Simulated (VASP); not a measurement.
Method: PBEsol GGA, VASP's PBE PAW potentials (set 64) (plane waves; VASP 6.6.1). Each cell was relaxed at this level, without spin-orbit coupling.

**Question.** Which of these comes out without a gap?
A) TiB2, P6/mmm (191)
B) KCl, Fm-3m (225)
C) SrO, Fm-3m (225)
D) BaO, Fm-3m (225)

**Answer.** A, TiB2, P6/mmm (191). The others have gaps of 5.09 eV (KCl, Fm-3m (225)), 1.86 eV (BaO, Fm-3m (225)), 3.15 eV (SrO, Fm-3m (225)).
